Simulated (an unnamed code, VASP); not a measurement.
**ZnS: VASP beside the unnamed code**

Wanted: the spread between two codes on one cell, functional and k mesh. The cell is generated by rule, not measured, and may not be a known phase. The structure shown is the end of the unnamed-code relaxation below.

Method: plane waves, with VASP 6.6.1 beside it; r2SCAN, in the unnamed code.

## (1) Set-up

The structure is tetragonal, space group I-4m2 (No. 119). The conventional cell has a = 3.854 Å, b = 3.854 Å, c = 5.314 Å, α = 90.00°, β = 90.00°, γ = 90.00°. Zn has 4 S at 2.34 Å nearest. S has 4 Zn at 2.34 Å nearest. Farther neighbours and most contacts between anions are not listed.

## (2) the unnamed code: relaxation, r2SCAN

The unnamed code runs on its default PAW (the set named soft_2) files.

This run makes the geometry at which the two programs are then compared.

The input, input.yaml:

```yaml
crystal:
  lattice:
    - [3.854, 0.0, 0.0]
    - [0.0, 3.854, 0.0]
    - [0.0, 0.0, 5.4497346514]
  atoms:
    - { symbol: Zn, position: [0.0, 0.0, 0.0] }
    - { symbol: S, position: [0.5, 0.0, 0.25] }
    - { symbol: Zn, position: [0.5, 0.5, 0.5] }
    - { symbol: S, position: [0.0, 0.5, 0.75] }
kpoints:
  mp_grid: { grid: [6, 6, 4] }
scf:
  occupations: { method: fixed }
  max_iter: 120
hamiltonian:
  xc: r2scan
output: {}
relax:
  f_tol: 0.01
  max_steps: 40
  cell: { fix: [a, b, angles] }
```

On the command line:

```bash
> dft run input.yaml --threads 4 --pin off --max-ram 10240MiB --backend cpu --events-out ev --progress --plain --runs-dir out
```

Numbers of over 12 decimals in the logs are rounded to 6 here.

Output:

```text
Engine: dft, aarch64-unknown-linux-gnu
Pseudopotentials: kind: paw
Pseudopotential: Zn, paw, valence charge 12, recommended cutoff 500 eV (meta_gga), Zn.paw
Pseudopotential: S, paw, valence charge 6, recommended cutoff 500 eV (meta_gga), S.paw
Functional definition: r2SCAN
  parameter k0 = 0.174
  parameter k1 = 0.065
  parameter a1 = 4.9479
  exchange = r2scan_x(k0 = k0, k1 = k1, a1 = a1)
  correlation = r2scan_c
Crystal: 4 atoms, lattice volume = 80.947 Å³
Basis set: ecut = 500 eV, 1999 PW (Γ), exchange–correlation on 120×120×160 points (64 copies of the dense FFT grid, shifted against one another)
Bands: 22, of which v1, the nominal top of the filled ones, is band 18 counted from 1 (17 counted from 0)
Symmetry: 16 space group operations
Space group: I-4m2 (ITA 119), of the structure as read, at distance tolerance 4.3e-5 Å
k-points: 30 of 144 (time reversal used)
Non-local potential: Zn, projectors of the file, l = 0: 2, l = 1: 2, l = 2: 3, l = 3: 1
Non-local potential: S, projectors of the file, l = 0: 2, l = 1: 2, l = 2: 2
PAW form: soft (Blöchl's): semilocal exchange-correlation on the pseudo side does not see the compensation charge
PAW frozen core: Zn, regenerated for the run's functional (the file was generated under x = pbe(κ = 0.804, μ = 0.219515), c = pbe(β = 0.066725))
PAW frozen core: S, regenerated for the run's functional (the file was generated under x = pbe(κ = 0.804, μ = 0.219515), c = pbe(β = 0.066725))
PAW one-centre angular grid: Zn, 590 points (default); XC on 261 of its mesh's 2673 points in the sphere
PAW one-centre angular grid: S, 302 points (default); XC on 160 Gauss nodes
Initial density: superposition of atomic densities (neutral atoms: chi_scale 0, normalization atom), corrected by the library's trained network
Initial wavefunctions: pseudopotential atomic-orbital guess
Functional: x = r2scan, c = r2scan; τ floored in thin density (d = 2e-4 eV/Å³)
SCF iter   1: F=—  HF=-8466.884983 eV  |F-HF|=—  |Δ(HF+E_count)|=         —  Δρ=1.53e-2  dr2=9.34e-2  dr2_τ=1.17e-2  ethr=1.77e-3  ⟨swp⟩=4.8  Hψ=2770  notcnv=0  defer=52
preconditioner: auto → Resta (q_TF=auto, 2.384 Å⁻¹)  ε∞=5.8  [insulator: Δε(μ)=2.529 eV  Ē_g=11.295 eV  n_scr=20 (ndim 8)  ℏωp=24.8 eV  f_vac=0.032  ε∞_Penn≈5.8]
SCF iter   2: F=—  HF=-8466.881384 eV  |F-HF|=—  |Δ(HF+E_count)|=   3.60e-3  Δρ=2.33e-3  dr2=2.72e-3  dr2_τ=5.32e-4  ethr=2.59e-4  ⟨swp⟩=2.5  Hψ=1469  notcnv=0  defer=52
SCF iter   3: F=—  HF=-8466.878123 eV  |F-HF|=—  |Δ(HF+E_count)|=   3.26e-3  Δρ=3.20e-3  dr2=3.83e-3  dr2_τ=2.90e-5  ethr=7.56e-6  ⟨swp⟩=2.5  Hψ=1224  notcnv=0  defer=60
SCF iter   4: F=—  HF=-8466.877818 eV  |F-HF|=—  |Δ(HF+E_count)|=   3.06e-4  Δρ=6.90e-4  dr2=2.10e-4  dr2_τ=6.95e-6  ethr=7.56e-6  ⟨swp⟩=3.0  Hψ=1082  notcnv=0  defer=60
SCF iter   5: F=—  HF=-8466.877846 eV  |F-HF|=—  |Δ(HF+E_count)|=   2.85e-5  Δρ=1.57e-4  dr2=1.79e-5  dr2_τ=4.68e-7  ethr=5.83e-7  ⟨swp⟩=2.0  Hψ=1200  notcnv=0
SCF iter   6: F=—  HF=-8466.877851 eV  |F-HF|=—  |Δ(HF+E_count)|=   5.07e-6  Δρ=4.30e-5  dr2=1.10e-6  dr2_τ=5.99e-9  ethr=4.96e-8  ⟨swp⟩=2.0  Hψ=1200  notcnv=0
SCF iter   7: F=-8466.877852 eV  HF=-8466.877852 eV  |F-HF|=1.73e-8  |Δ(HF+E_count)|=   3.83e-7  Δρ=7.55e-6  dr2=5.19e-8  dr2_τ=7.89e-10  ethr=2.78e-10  ⟨swp⟩=3.0  Hψ=2983  notcnv=0
SCF 1 converged in 7 iterations: F = -8466.877852 eV  dr2 = 5.19e-8
  greatest PAW one-centre occupation: 0.983 electrons in one spin orbital (limit 2), on the Zn atom at site 2 (counted from 0), in its partial waves of l = 2
relax step   1: F+E_penalty+E_count = -8466.87785177 eV  Δ(F+E_penalty+E_count) = +0.000e0 eV  max|allowed force component| = 3.469e-17 eV/Å  Δτ_max = 0.0000 Å  P = -2.466 GPa  Ω = 80.947 Å³  fix = [a, b, alpha, beta, gamma]  reactions: a -2.461, b -2.461 GPa  (7 SCF iters, dr2 threshold 1.00e-7 eV, accepted)
[...]
relax step   2: F+E_penalty+E_count = -8466.89146253 eV  Δ(F+E_penalty+E_count) = -1.361e-2 eV  max|allowed force component| = 1.648e-16 eV/Å  Δτ_max = 0.0000 Å  P = -1.382 GPa  Ω = 79.702 Å³  energy of the carried Pulay correction = +2.779e-4 eV  fix = [a, b, alpha, beta, gamma]  reactions: a -1.598, b -1.598 GPa  (7 SCF iters, dr2 threshold 4.00e-7 eV, accepted)
[...]
relax step   3: F+E_penalty+E_count = -8466.89388049 eV  Δ(F+E_penalty+E_count) = -2.418e-3 eV  max|allowed force component| = 1.657e-16 eV/Å  Δτ_max = 0.0000 Å  P = -0.666 GPa  Ω = 78.927 Å³  energy of the carried Pulay correction = +4.532e-4 eV  fix = [a, b, alpha, beta, gamma]  reactions: a -1.012, b -1.012 GPa  (6 SCF iters, dr2 threshold 4.00e-7 eV, accepted)
[...]
relax step   4: F+E_penalty+E_count = -8466.89348771 eV  Δ(F+E_penalty+E_count) = +3.928e-4 eV  max|allowed force component| = 1.787e-16 eV/Å  Δτ_max = 0.0000 Å  P = -0.671 GPa  Ω = 78.927 Å³  fix = [a, b, alpha, beta, gamma]  reactions: a -1.015, b -1.015 GPa  stress off target by 1.70e-2 GPa on what of the cell is left free  SCF on the basis re-selected at this cell (its energy is not comparable with the rows above)  (6 SCF iters)
basis re-selected at this cell: Δ(F+E_penalty+E_count) = +3.928e-4 eV, ΔP = -0.005 GPa vs the last step (what re-selecting the basis moved, of the pressure what is left beyond the Pulay correction that the steps carried, after the strain that the cell walked since its last selection, with what the two solves' SCF thresholds leave and, on support functions, any second-order correction that the steps lacked; it is no m [...]
SCF converged after 6 iterations
Free energy (F): -8466.893488 eV
Harris-Foulkes:  -8466.893488 eV  (|F-HF|=3.64e-12)
Internal energy: -8466.893488 eV  (E = F + TS)
E sigma→0 (E₀):  -8466.893488 eV
Fermi energy:    5.563279 eV
--- Per-component energies (eV) ---
  E_band       = -5.163151
  E_kinetic    = 474.654141
  E_local      = -4093.107842  (includes V_loc(G=0)·N_el)
  E_nonlocal   = 1293.344900
  E_hartree    = 1716.882287
  E_xc         = -431.322503
  E_vxc        = -296.103288  (∫ρ·V_xc dr)
  E_paw        = -4920.016941  (= ΣΔE_a)
  E_vpaw       = -832.370034  (= ΣTr[D̂ρ^β])
  E_aug_tail   = -0.000136  (compensation charges beyond the density's cutoff)
  E_vtau       = 14.654648  (kinetic-family band-sum trace: ∫τ·v_τ [+ j·A + Jᵃ·Aᵃ] dr)
  E_ewald      = -2506.742623
  E_core_change = -0.584771  (= ΣΔE_core)
  E_smearing   = -0.000000  (= −TS)
  E_closure    = -0.000000  (closes the sum)
  Σ components = -8466.893488   (vs F -8466.893488, Δ=0.00e0)
--- Forces (eV/Å), atoms counted from 1 ---
  atom   1  Zn    -0.00000000     0.00000000    -0.00000000
  atom   2  S      0.00000000    -0.00000000    -0.00000000
  atom   3  Zn    -0.00000000     0.00000000    -0.00000000
  atom   4  S      0.00000000    -0.00000000    -0.00000000
  max |Σ_I F_I| component: 2.64e-16 eV/Å
--- Stress (GPa, compression-positive) ---
       -1.015392       0.000000       0.000000
        0.000000      -1.015392       0.000000
        0.000000       0.000000       0.017024
  P = ⅓ Tr σ = -0.6713 GPa (-6.713 kbar)
--- Relaxed structure (3 steps of the walk, 3 accepted, 1 SCFs on fresh bases) ---
  F+E_penalty+E_count = -8466.89348771 eV   max|allowed force component| = 1.787e-16 eV/Å   (the final SCF, on the basis selected at the relaxed cell)
  cell:  # Å, volume = 78.9275 Å³
    - [3.854, 0.0, 0]
    - [0.0, 3.854, 0]
    - [0, 0, 5.313794]
  atoms:
    - { symbol: Zn, position: [0, 0, 0] }
    - { symbol: S, position: [0.5, 0, 0.250000] }
    - { symbol: Zn, position: [0.5, 0.5, 0.500000] }
    - { symbol: S, position: [0, 0.5, 0.750000] }
```

It took 11 s on 4 threads of Arm Neoverse V1, shared host; peak memory 0.5 GiB.

In the SCF lines HF is the Harris–Foulkes energy and dr2 the Hartree energy of the density residual, in eV; the loop may stop once dr2 is under the threshold and the program's other checks hold. Hψ counts applications of the Hamiltonian.

## (3) VASP: single point, r2SCAN

The same cell, functional and mesh now go to VASP, with its own data sets.

Lines of VASP's logs that name or quote its potential files are left out.

The input, INCAR:

```
SYSTEM = ZnS
PREC = Accurate
ENCUT = 550
EDIFF = 1E-06
NELM = 120
ISMEAR = 0
SIGMA = 0.01
LREAL = .FALSE.
ALGO = Normal
METAGGA = R2SCAN
LASPH = .TRUE.
NBANDS = 24
LORBIT = 11
LWAVE = .FALSE.
LCHARG = .FALSE.
ISIF = 2
GGA_COMPAT = .FALSE.
EFERMI = MIDGAP
LMIXTAU = .TRUE.
```

The input, POSCAR:

```
ZnS
1.0
    3.8540000000      0.0000000000      0.0000000000
    0.0000000000      3.8540000000      0.0000000000
    0.0000000000      0.0000000000      5.3137940833
Zn S
2 2
Direct
    0.0000000000      0.0000000000      0.0000000000
    0.5000000000      0.5000000000      0.5000000000
    0.5000000000      0.0000000000      0.2500000000
    0.0000000000      0.5000000000      0.7500000000
```

The input, KPOINTS:

```
Automatic mesh
0
Gamma
6 6 4
0 0 0
```

The projector-augmented-wave data sets are Zn and S (PBE family, release 64).

On the command line:

```bash
> mpirun -np 1 vasp_std
```

Output:

```text
[banner, memory and clock lines left out]
running    1 mpi-ranks, on    1 nodes
 distrk:  each k-point on    1 cores,    1 groups
 distr:  one band on    1 cores,    1 groups

 POSCAR found type information on POSCAR ZnS
 POSCAR found :  2 types and       4 ions
|                                                                             |
|               ----> ADVICE to this user running VASP <----                  |
|                                                                             |
|     You enforced a specific xc type in the INCAR file but a different       |
|     [... a line on the potential file left out ...]
|     I HOPE YOU KNOW WHAT YOU ARE DOING!                                     |
|                                                                             |

 LDA part: xc-table for (None), standard interpolation
 POSCAR, INCAR and KPOINTS ok, starting setup
 FFT: planning ... GRIDC
 FFT: planning ... GRID_SOFT
 FFT: planning ... GRID
 WAVECAR not read
 entering main loop
       N       E                     dE             d eps       ncg     rms          rms(c)
DAV:   1     0.210666689157E+03    0.21067E+03   -0.18385E+04  1440   0.191E+03
DAV:   2    -0.214859954029E+02   -0.23215E+03   -0.22479E+03  1504   0.375E+02
DAV:   3    -0.434448276559E+02   -0.21959E+02   -0.21846E+02  1824   0.115E+02
DAV:   4    -0.438705729565E+02   -0.42575E+00   -0.42549E+00  1680   0.166E+01
DAV:   5    -0.438776211535E+02   -0.70482E-02   -0.70477E-02  1832   0.202E+00    0.101E+01
DAV:   6    -0.392644248024E+02    0.46132E+01   -0.37381E+00  1720   0.496E+01    0.922E+00
DAV:   7    -0.371823257081E+02    0.20821E+01   -0.11437E+00  1456   0.136E+01    0.470E+00
DAV:   8    -0.376844901561E+02   -0.50216E+00   -0.84253E-01  1568   0.640E+00    0.136E+00
DAV:   9    -0.376641823767E+02    0.20308E-01   -0.29565E-01  1488   0.450E+00    0.851E-01
DAV:  10    -0.376869983760E+02   -0.22816E-01   -0.80884E-02  1472   0.246E+00    0.400E-01
DAV:  11    -0.377221880848E+02   -0.35190E-01   -0.29702E-02  1528   0.156E+00    0.157E-01
DAV:  12    -0.377067103823E+02    0.15478E-01   -0.19184E-02  1496   0.113E+00    0.119E-01
DAV:  13    -0.377257631357E+02   -0.19053E-01   -0.69779E-03  1472   0.681E-01    0.298E-02
DAV:  14    -0.377256333394E+02    0.12980E-03   -0.26110E-03  1616   0.451E-01    0.465E-02
DAV:  15    -0.377267315754E+02   -0.10982E-02   -0.86114E-04  1536   0.294E-01    0.225E-02
DAV:  16    -0.377267831284E+02   -0.51553E-04   -0.11776E-04  1736   0.778E-02    0.879E-03
DAV:  17    -0.377267826628E+02    0.46556E-06   -0.17017E-06  1392   0.124E-02
   1 F= -.37726783E+02 E0= -.37726783E+02  d E =0.000000E+00
```

OUTCAR, selected parts (step 3):

```text
ion  position               nearest neighbor table
   1  0.000  0.000  0.000-   3 2.34   4 2.34   4 2.34   3 2.34
   2  0.500  0.500  0.500-   3 2.34   4 2.34   3 2.34   4 2.34
   3  0.500  0.000  0.250-   1 2.34   2 2.34   2 2.34   1 2.34
   4  0.000  0.500  0.750-   1 2.34   2 2.34   1 2.34   2 2.34

  LATTYP: Found a simple tetragonal cell.
 ALAT       =     3.8540000000
 C/A-ratio  =     1.3787737632

 Subroutine GETGRP returns: Found  8 space group operations
 (whereof  8 operations were pure point group operations)

The static configuration has the point symmetry D_2d.

 Found     30 irreducible k-points:

   k-points           NKPTS =     30   k-points in BZ     NKDIM =     30   number of bands    NBANDS=     24

   dimension x,y,z NGX =    30 NGY =   30 NGZ =   42
   dimension x,y,z NGXF=    60 NGYF=   60 NGZF=   84

   ENCUT  =  550.0 eV  40.42 Ry    6.36 a.u.   7.37  7.37 10.16*2*pi/ulx,y,z

   NELECT =      36.0000    total number of electrons

 k-points in reciprocal lattice and weights: Automatic mesh
   0.00000000  0.00000000  0.00000000       0.007
   0.16666667  0.00000000  0.00000000       0.028
   0.33333333  0.00000000  0.00000000       0.028
   0.50000000  0.00000000  0.00000000       0.014
   0.16666667  0.16666667  0.00000000       0.028
   0.33333333  0.16666667  0.00000000       0.056
   0.50000000  0.16666667  0.00000000       0.028
   0.33333333  0.33333333  0.00000000       0.028
   0.50000000  0.33333333  0.00000000       0.028
[...]
0.50000000  0.33333333  0.50000000       0.028
   0.50000000  0.50000000  0.50000000       0.007

 average (electrostatic) potential at core
       1 -41.7822       2 -41.7822       3 -91.6099       4 -91.6099

 E-fermi :   3.1926

 k-point     1 :       0.0000    0.0000    0.0000
  band No.  band energies     occupation
    ...
     14      -0.5399      2.00000
     15      -0.5399      2.00000
     16       1.7985      2.00000
     17       1.7985      2.00000
     18       1.8852      2.00000
     19       4.4999      0.00000
     20       5.4700      0.00000
     21       6.1403      0.00000
     22       8.7348      0.00000
     23       8.7371      0.00000
    ...

 k-point     2 :       0.1667    0.0000    0.0000
  band No.  band energies     occupation
    ...
     14      -1.0793      2.00000
     15      -0.3407      2.00000
     16       0.6853      2.00000
     17       1.4760      2.00000
     18       1.7033      2.00000
     19       5.4465      0.00000
     20       5.9196      0.00000
     21       7.1146      0.00000
     22       8.5193      0.00000
     23       8.9443      0.00000
    ...

 k-point     3 :       0.3333    0.0000    0.0000
  band No.  band energies     occupation
    ...
     14      -1.3320      2.00000
     15      -0.9174      2.00000
     16       0.1783      2.00000
     17       0.4541      2.00000
     18       1.3826      2.00000
     19       6.5493      0.00000
     20       6.6231      0.00000
     21       8.6661      0.00000
     22       8.8592      0.00000
     23       9.4575      0.00000
    ...

  Total       -0.5471587     -0.5471587      0.0339127      0.0000000      0.0000000     -0.0000000
  in kB      -11.1069734    -11.1069734      0.6884061      0.0000000      0.0000000     -0.0000000
  external PRESSURE =      -7.1751802 kB  Pullay stress =       0.0000000 kB

  energy-cutoff  :      550.00
  volume of cell :       78.93
      direct lattice vectors                 reciprocal lattice vectors
     3.854000000  0.000000000  0.000000000     0.259470680  0.000000000  0.000000000
     0.000000000  3.854000000  0.000000000     0.000000000  0.259470680  0.000000000
     0.000000000  0.000000000  5.313794083     0.000000000  0.000000000  0.188189453

 POSITION                                       TOTAL-FORCE (eV/Angst)
 -----------------------------------------------------------------------------------
      0.00000      0.00000      0.00000        -0.000000      0.000000      0.000000
      1.92700      1.92700      2.65690         0.000000      0.000000      0.000000
      1.92700      0.00000      1.32845        -0.000000     -0.000000      0.000000
      0.00000      1.92700      3.98535        -0.000000     -0.000000     -0.000000
 -----------------------------------------------------------------------------------
    total drift:                                0.000000      0.000000      0.000000

  FREE ENERGIE OF THE ION-ELECTRON SYSTEM (eV)
  ---------------------------------------------------
  free  energy   TOTEN  =       -37.7267826628 eV

  energy  without entropy=      -37.7267826628  energy(sigma->0) =      -37.72678266

 total charge
# of ion       s       p       d       tot
------------------------------------------
    1        0.500   0.473   9.818  10.791
    2        0.500   0.473   9.818  10.791
    3        1.303   2.465   0.000   3.768
    4        1.303   2.465   0.000   3.768
--------------------------------------------------
tot          3.605   5.877  19.635  29.116

[... 3 further parts left out ...]
```

The run ends at a pressure of -0.72 GPa.

## (4) Side by side

Known differences besides the potentials themselves: VASP keeps PBE cores, the unnamed code makes them for the functional; fixed occupations in the unnamed code, narrow Gaussian smearing in VASP; the cutoff is 500 eV in the unnamed code and 550 eV in VASP; the unnamed code's pressure holds a Pulay correction, VASP's none. Total energies have different zeros and are not compared.

The two programs side by side:

```csv
quantity,unnamed code,VASP,difference
pressure (GPa),-0.67,-0.72,+0.05
gap on the k mesh (eV),2.604,2.615,-0.011
```

A gap on the mesh is an upper bound, since the band edges may lie between its points.

## (5) What came out

| Item | Value |
| --- | --- |
| difference in gap on the k mesh (single point, r2SCAN) | -0.011 eV |

**Reading.** The difference in gap on the k mesh is -0.011 eV (single point, r2SCAN), within the 0.08 eV picked in this series as the mark of a large difference. How closely two codes agree says nothing of how well the functional describes the real material.

[Lines on the potential files, build, host, timing and source positions are cut from VASP's logs without a mark.]

[Logs are printed without paths, hosts, clocks, repeated set-up lines and the standing remarks that a program may print on its own settings, such as how far it seeks lower states.]

[Hosts, paths, dates, database ids (printed as entryN), source tags and the programs' standing remarks are cut or masked in the printed files.]

[VASP runs that did not converge can be left out without a line of their own.]
